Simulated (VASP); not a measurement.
# Mg2SO (P4/mmm) in VASP: settings compared

Aim: see how the results for Mg2SO move with the level of theory and the settings. Levels: PBE, r2SCAN. Tasks: single point.

All numbers are computed with VASP 6.6.1; they aren't measurements. Logs are shortened: lines on timing, memory, paths and dates and some standing lists are left out, and cuts for length are marked.

## 1. Starting point

The structure is tetragonal, space group P4/mmm (No. 123). Conventional cell: a = 3.408 Å, b = 3.408 Å, c = 4.761 Å, α = 90.00°, β = 90.00°, γ = 90.00°. O (site symmetry 4/mmm) has 6 Mg at 2.38 to 2.41 Å as nearest neighbours. Mg (site symmetry 4/mmm) has 2 O at 2.38 Å and 4 S at 2.41 Å as nearest neighbours. Around Mg (site symmetry 4/mmm) lie 2 S at 2.38 Å and 4 O at 2.41 Å. S (site symmetry 4/mmm) has 6 Mg at 2.38 to 2.41 Å as nearest neighbours.

The cell was built by a generator and needn't be a form met in nature.

## 2. Single point, PBE

File INCAR:

```
SYSTEM = Mg2SO
PREC = Accurate
ENCUT = 520
EDIFF = 1E-7
ISMEAR = 0
SIGMA = 0.01
LREAL = .False.
LASPH = .True.
NELM = 100
ALGO = Normal
ISIF = 2
LWAVE = .False.
LCHARG = .False.
GGA = PE
NBANDS = 16
```

File KPOINTS:

```
regular mesh
0
Gamma
  6 6 4
  0 0 0
```

File POSCAR:

```
Mg2SO
1.0
    3.4083939418      0.0000000000      0.0000000000
    0.0000000000      3.4083939418      0.0000000000
    0.0000000000      0.0000000000      4.7611186746
O Mg S
1 2 1
Direct
    0.0000000000      0.0000000000      0.0000000000
    0.0000000000      0.0000000000      0.5000000000
    0.5000000000      0.5000000000      0.0000000000
    0.5000000000      0.5000000000      0.5000000000
```

Potentials or basis: VASP PAW PBE potentials, release 64 (O, Mg, S).

Run with:

```
$ cat potpaw_PBE.64/O/POTCAR potpaw_PBE.64/Mg/POTCAR potpaw_PBE.64/S/POTCAR > POTCAR
$ mpirun -np 1 vasp_std > vasp.out
```

OUTCAR:

```text
SYSTEM = Mg2SO
   PREC = Accurate
   ENCUT = 520
   EDIFF = 1E-7
   ISMEAR = 0
   LREAL = .False.
   LASPH = .True.
   NELM = 100
   ISIF = 2
   GGA = PE

 ion  position               nearest neighbor table
   1  0.000  0.000  0.000-   2 2.38   2 2.38   3 2.41   3 2.41   3 2.41   3 2.41
   2  0.000  0.000  0.500-   1 2.38   1 2.38   4 2.41   4 2.41   4 2.41   4 2.41   3 3.39   3 3.39
                             3 3.39   3 3.39   3 3.39   3 3.39   3 3.39   3 3.39
   3  0.500  0.500  0.000-   4 2.38   4 2.38   1 2.41   1 2.41   1 2.41   1 2.41   2 3.39   2 3.39
                             2 3.39   2 3.39   2 3.39   2 3.39   2 3.39   2 3.39
   4  0.500  0.500  0.500-   3 2.38   3 2.38   2 2.41   2 2.41   2 2.41   2 2.41

  LATTYP: Found a simple tetragonal cell.
 ALAT       =     3.4083939418
 C/A-ratio  =     1.3968803947

  Lattice vectors:

 A1 = (   3.4083939418,   0.0000000000,   0.0000000000)
 A2 = (   0.0000000000,   3.4083939418,   0.0000000000)
 A3 = (   0.0000000000,   0.0000000000,   4.7611186746)

Analysis of symmetry for initial positions (statically):
=====================================================================
 Subroutine PRICEL returns:
 Original cell was already a primitive cell.

 Routine SETGRP: Setting up the symmetry group for a
 simple tetragonal supercell.

 Subroutine GETGRP returns: Found 16 space group operations
 (whereof 16 operations were pure point group operations)
 out of a pool of 16 trial point group operations.

The static configuration has the point symmetry D_4h.

Analysis of symmetry for dynamics (positions and initial velocities):
=====================================================================
 Subroutine PRICEL returns:
 Original cell was already a primitive cell.

 Routine SETGRP: Setting up the symmetry group for a
 simple tetragonal supercell.

 Subroutine GETGRP returns: Found 16 space group operations
 (whereof 16 operations were pure point group operations)
 out of a pool of 16 trial point group operations.

The dynamic configuration has the point symmetry D_4h.

 Subroutine INISYM returns: Found 16 space group operations
 (whereof 16 operations are pure point group operations),
 and found     1 'primitive' translations

----------------------------------------------------------------------------------------

                                     Primitive cell

  volume of cell :      55.3106

  direct lattice vectors                    reciprocal lattice vectors
     3.408393942  0.000000000  0.000000000     0.293393316  0.000000000  0.000000000
     0.000000000  3.408393942  0.000000000     0.000000000  0.293393316  0.000000000
     0.000000000  0.000000000  4.761118675     0.000000000  0.000000000  0.210034672
[... 97 lines left out ...]
   TEBEG  =    0.0;   TEEND  =   0.0 temperature during run
   PSTRESS=    0.0 pullay stress
   NELECT =      16.0000    total number of electrons
   NUPDOWN=      -1.0000    fix difference up-down
   EMIN   =  10.00;   EMAX   =-10.00  energy-range for DOS
   EFERMI =   0.00;   METHOD = LEGACY
   ISMEAR =     0;   SIGMA  =   0.01  broadening in eV -4-tet -1-fermi 0-gaus
   EFERMI_NEDOS =   21; number of points for ismear=-14 and -15
   IALGO  =     38    algorithm
   IMIX   =      4    mixing-type and parameters
     AMIX     =   0.40;   BMIX     =  1.00
     AMIX_MAG =   1.60;   BMIX_MAG =  1.00
  volume/ion in A,a.u.               =      13.83        93.31
  Fermi-wavevector in a.u.,A,eV,Ry     =   1.082710  2.046024 15.949565  1.172260
  Thomas-Fermi vector in A             =   2.218758
   LORBIT       =      0    0 simple, 1 ext, 2 COOP (PROOUT), +10 PAW based schemes
   GGA     = PE    functional components
   LHFCALC =     F    Hartree Fock is set to
   AEXX    =    0.0000 exact exchange contribution
   IVDW    =     0    specifies the selected vdW correction
   LEPSILON=     F    determine dielectric tensor
   LRPA    =     F    only Hartree local field effects (RPA)
 non-spin polarized calculation
 Gauss-broadening in eV      SIGMA  =   0.01
  energy-cutoff  :      520.00
  volume of cell :       55.31
 maximum number of plane-waves:      1502
 NGX is ok and might be reduce to    28
   NGX = 13   NGY = 13   NGZ = 17

 number of electron      15.9999997 magnetization

 Free energy of the ion-electron system (eV)
  ---------------------------------------------------
  ext. energy  EPLUGINS =         0.00000000
  ---------------------------------------------------
  free energy    TOTEN  =       -18.97143483 eV

  energy without entropy =      -18.97143483  energy(sigma->0) =      -18.97143483

 E-fermi :   3.5296     XC(G=0): -10.0656

 val. band max:        3.4849237182   @ k =   0.0000   0.0000   0.0000
 cond. band min:       6.6550975054   @ k =   0.0000   0.0000   0.0000
 fundamental gap:      3.1701737872
 Fermi energy:         3.5296155627

 k-point     1 :       0.0000    0.0000    0.0000
  band No.  band energies     occupation
      1     -12.1530      2.00000
      2      -9.1842      2.00000
      3      -0.6997      2.00000
      4       1.9427      2.00000
      5       1.9427      2.00000
      6       3.4353      2.00000
[... 433 lines left out ...]
      3      -1.7746      2.00000
      4      -0.9544      2.00000
      5       2.7920      2.00000
      6       2.9569      2.00000
[... 8 lines left out ...]
     15      15.1016      0.00000
     16      15.1258      0.00000

 [... further k-points ...]

------------------------ aborting loop because EDIFF is reached ----------------------------------------

  FORCE on cell =-STRESS in cart. coord.  units (eV):
  Direction    XX          YY          ZZ          XY          YZ          ZX
  --------------------------------------------------------------------------------------
  -------------------------------------------------------------------------------------
  Total        0.6853985      0.6853985      0.7155202      0.0000000     -0.0000000      0.0000000
  in kB       19.8538696     19.8538696     20.7264015      0.0000000     -0.0000000      0.0000000
  external PRESSURE =      20.1447136 kB  Pullay stress =       0.0000000 kB

 VOLUME and BASIS-vectors are now :
 -----------------------------------------------------------------------------
  energy-cutoff  :      520.00
  volume of cell :       55.31
      direct lattice vectors                 reciprocal lattice vectors
     3.408393942  0.000000000  0.000000000     0.293393316  0.000000000  0.000000000
     0.000000000  3.408393942  0.000000000     0.000000000  0.293393316  0.000000000
     0.000000000  0.000000000  4.761118675     0.000000000  0.000000000  0.210034672

 POSITION                                       TOTAL-FORCE (eV/Angst)
 -----------------------------------------------------------------------------------
      0.00000      0.00000      0.00000         0.000000      0.000000      0.000000
      0.00000      0.00000      2.38056         0.000000      0.000000      0.000000
      1.70420      1.70420      0.00000         0.000000      0.000000      0.000000
      1.70420      1.70420      2.38056         0.000000      0.000000      0.000000
 -----------------------------------------------------------------------------------
    total drift:                               -0.000000      0.000000      0.000000

  FREE ENERGIE OF THE ION-ELECTRON SYSTEM (eV)
  ---------------------------------------------------
  free  energy   TOTEN  =       -18.9714348302 eV

  energy  without entropy=      -18.9714348302  energy(sigma->0) =      -18.97143483
```

stdout:

```text
POSCAR found type information on POSCAR O MgS
 POSCAR found :  3 types and       4 ions
 scaLAPACK will be used
 LDA part: xc-table for (Slater+PW92), standard interpolation
 POSCAR, INCAR and KPOINTS ok, starting setup
 FFT: planning ... GRIDC
 FFT: planning ... GRID_SOFT
 FFT: planning ... GRID
 WAVECAR not read
 entering main loop
```

It took 16 s on 1 thread of Intel Xeon 6975P-C (Granite Rapids), shared host; peak memory 0.18 GiB.

Results:

| Quantity | Value |
| --- | --- |
| Free energy | -18.9714 eV |
| Pressure | 2.0 GPa |
| Band gap on the k mesh | 3.17 eV, direct |

Levels at points of the mesh, in eV from the valence-band top:
| k point | band 4 | band 5 | band 6 | band 7 | band 8 | band 9 | band 10 | band 11 | band 12 | band 13 |
| --- | --- | --- | --- | --- | --- | --- | --- | --- | --- | --- |
| (0.00, 0.00, 0.00) | -1.54 | -1.54 | -0.05 | 0.00 | 0.00 | 3.17 | 4.94 | 4.99 | 9.81 | 9.81 |
| (0.50, 0.00, 0.00) | -2.70 | -2.42 | -1.65 | -0.71 | -0.51 | 6.37 | 6.79 | 7.11 | 7.43 | 8.69 |
| (0.50, 0.50, 0.00) | -4.40 | -1.97 | -1.24 | -1.24 | -1.12 | 3.52 | 5.57 | 5.57 | 5.79 | 10.66 |
| (0.00, 0.00, 0.50) | -1.59 | -1.05 | -1.05 | -0.66 | -0.66 | 5.44 | 5.92 | 6.38 | 8.59 | 9.21 |
| (0.50, 0.00, 0.50) | -4.44 | -0.69 | -0.53 | -0.51 | -0.48 | 3.89 | 6.30 | 8.31 | 8.41 | 9.92 |
| (0.50, 0.50, 0.50) | -3.95 | -2.59 | -2.23 | -2.23 | -1.64 | 5.07 | 6.82 | 6.82 | 9.59 | 9.88 |

A k mesh can miss the band edges.

## 3. Single point, PBE

File INCAR:

```
  PREC = Accurate
  ENCUT = 520
  EDIFF = 1E-6
  ISMEAR = 0
  SIGMA = 0.01
  LREAL = False
  LASPH = True
  NELM = 100
  ALGO = Normal
  ISIF = 2
  LWAVE = False
  LCHARG = False
  GGA = PE
  NBANDS = 16
```

File KPOINTS:

```
regular mesh
0
Gamma
  6 6 4
```

POSCAR is that of step 2.

Potentials or basis: VASP PAW PBE potentials, release 64 (O, Mg, S).

Run with:

```
$ cat potpaw_PBE.64/O/POTCAR potpaw_PBE.64/Mg/POTCAR potpaw_PBE.64/S/POTCAR > POTCAR
$ mpirun -np 1 vasp_std > vasp.out
```

Wall time 15 s (1 thread of Intel Xeon 6975P-C (Granite Rapids), shared host); peak memory 0.18 GiB.

Results (log left out):

| Quantity | Value |
| --- | --- |
| Free energy | -18.9714 eV |
| Pressure | 2.0 GPa |
| Band gap on the k mesh | 3.17 eV, direct |

Stress tensor (GPa, compression positive):
```
1.99 0.00 0.00
0.00 1.99 0.00
0.00 0.00 2.07
```

Levels at points of the mesh, in eV from the valence-band top:
| k point | band 4 | band 5 | band 6 | band 7 | band 8 | band 9 | band 10 | band 11 | band 12 | band 13 |
| --- | --- | --- | --- | --- | --- | --- | --- | --- | --- | --- |
| (0.00, 0.00, 0.00) | -1.54 | -1.54 | -0.05 | 0.00 | 0.00 | 3.17 | 4.94 | 4.99 | 9.81 | 9.81 |
| (0.50, 0.00, 0.00) | -2.70 | -2.42 | -1.65 | -0.71 | -0.51 | 6.37 | 6.79 | 7.11 | 7.43 | 8.69 |
| (0.50, 0.50, 0.00) | -4.40 | -1.97 | -1.24 | -1.24 | -1.12 | 3.52 | 5.57 | 5.57 | 5.79 | 10.66 |
| (0.00, 0.00, 0.50) | -1.59 | -1.05 | -1.05 | -0.66 | -0.66 | 5.44 | 5.92 | 6.38 | 8.59 | 9.21 |
| (0.50, 0.00, 0.50) | -4.44 | -0.69 | -0.53 | -0.51 | -0.48 | 3.89 | 6.30 | 8.31 | 8.41 | 9.92 |
| (0.50, 0.50, 0.50) | -3.95 | -2.59 | -2.23 | -2.23 | -1.64 | 5.07 | 6.82 | 6.82 | 9.59 | 9.88 |

## 4. Single point, r2SCAN

POSCAR is that of step 3.

File INCAR.step1:

```
ALGO     = Normal         # electronic algorithm
EDIFF    = 1E-4           # SCF threshold, eV
ENCUT    = 520            # plane-wave cutoff, eV
GGA      = PE             # functional
ISMEAR   = 0              # smearing method
LASPH    = True           # aspherical terms in the spheres
LCHARG   = False          # write CHGCAR
LREAL    = False          # projectors in reciprocal space
LWAVE    = True           # write WAVECAR
NBANDS   = 16             # bands
NELM     = 60             # most SCF steps
PREC     = Accurate       # precision mode
SIGMA    = 0.01           # smearing width, eV
```

File INCAR.step2:

```
ALGO     = Normal         # electronic algorithm
EDIFF    = 1E-6           # SCF threshold, eV
ENCUT    = 520            # plane-wave cutoff, eV
ISIF     = 2              # what is computed and relaxed
ISMEAR   = 0              # smearing method
ISTART   = 1            
LASPH    = True           # aspherical terms in the spheres
LCHARG   = True           # write CHGCAR
LELF     = True           # ELF
LMIXTAU  = True         
LREAL    = False          # projectors in reciprocal space
LVHAR    = True         
LWAVE    = False          # write WAVECAR
METAGGA  = R2SCAN         # meta-GGA
NBANDS   = 16             # bands
NELM     = 60             # most SCF steps
PREC     = Accurate       # precision mode
SIGMA    = 0.01           # smearing width, eV
```

File KPOINTS:

```
k-points
0
Gamma
  6 6 4
```

Potentials or basis: VASP PAW PBE potentials, release 64 (O, Mg, S).

Run with:

```
$ cat potpaw_PBE.64/O/POTCAR potpaw_PBE.64/Mg/POTCAR potpaw_PBE.64/S/POTCAR > POTCAR
$ cp INCAR.step1 INCAR
$ mpirun -np 1 vasp_std > vasp.out
$ cp INCAR.step2 INCAR
$ mpirun -np 1 vasp_std > vasp.out
```

OUTCAR:

```text
EDIFF = 1E-6
   ENCUT = 520
   ISIF = 2
   ISMEAR = 0
   ISTART = 1
   LASPH = True
   LREAL = False
   METAGGA = R2SCAN
   NELM = 60
   PREC = Accurate

 ion  position               nearest neighbor table
   1  0.000  0.000  0.000-   2 2.38   2 2.38   3 2.41   3 2.41   3 2.41   3 2.41
   2  0.000  0.000  0.500-   1 2.38   1 2.38   4 2.41   4 2.41   4 2.41   4 2.41   3 3.39   3 3.39
                             3 3.39   3 3.39   3 3.39   3 3.39   3 3.39   3 3.39
   3  0.500  0.500  0.000-   4 2.38   4 2.38   1 2.41   1 2.41   1 2.41   1 2.41   2 3.39   2 3.39
[... 663 lines left out ...]
  -------------------------------------------------------------------------------------
  Total       -0.1750248     -0.1750248     -0.2103075      0.0000000      0.0000000     -0.0000000
  in kB       -5.0699255     -5.0699255     -6.0919558      0.0000000      0.0000000     -0.0000000
  external PRESSURE =      -5.4106023 kB  Pullay stress =       0.0000000 kB

 VOLUME and BASIS-vectors are now :
 -----------------------------------------------------------------------------
  energy-cutoff  :      520.00
  volume of cell :       55.31
      direct lattice vectors                 reciprocal lattice vectors
     3.408393942  0.000000000  0.000000000     0.293393316  0.000000000  0.000000000
     0.000000000  3.408393942  0.000000000     0.000000000  0.293393316  0.000000000
     0.000000000  0.000000000  4.761118675     0.000000000  0.000000000  0.210034672

 POSITION                                       TOTAL-FORCE (eV/Angst)
 -----------------------------------------------------------------------------------
      0.00000      0.00000      0.00000         0.000000      0.000000      0.000000
      0.00000      0.00000      2.38056         0.000000      0.000000      0.000000
      1.70420      1.70420      0.00000         0.000000      0.000000      0.000000
      1.70420      1.70420      2.38056         0.000000      0.000000      0.000000
 -----------------------------------------------------------------------------------
    total drift:                               -0.000000      0.000000      0.000000

  FREE ENERGIE OF THE ION-ELECTRON SYSTEM (eV)
  ---------------------------------------------------
  free  energy   TOTEN  =       -30.0551557479 eV

  energy  without entropy=      -30.0551557479  energy(sigma->0) =      -30.05515575
```

OUTCAR.step1:

```text
EDIFF = 1E-4
   ENCUT = 520
   GGA = PE
   ISMEAR = 0
[... 689 lines left out ...]
      0.00000      0.00000      0.00000         0.000000      0.000000      0.000000
      0.00000      0.00000      2.38056         0.000000      0.000000      0.000000
      1.70420      1.70420      0.00000         0.000000      0.000000      0.000000
      1.70420      1.70420      2.38056         0.000000      0.000000      0.000000
 -----------------------------------------------------------------------------------
    total drift:                               -0.000000      0.000000      0.000000

  FREE ENERGIE OF THE ION-ELECTRON SYSTEM (eV)
  ---------------------------------------------------
  free  energy   TOTEN  =       -18.9713988417 eV

  energy  without entropy=      -18.9713988417  energy(sigma->0) =      -18.97139884
```

Run time: 61 s. Hardware: 1 thread of Intel Xeon 6975P-C (Granite Rapids), shared host; peak memory 0.18 GiB.

Results:

```
Free energy            : -30.0552 eV
Pressure               : -0.5 GPa
Band gap on the k mesh : 3.95 eV, direct
```

Caveat: the PAW data sets were made with another functional, which shifts forces and pressure a little. A k mesh can miss the band edges.
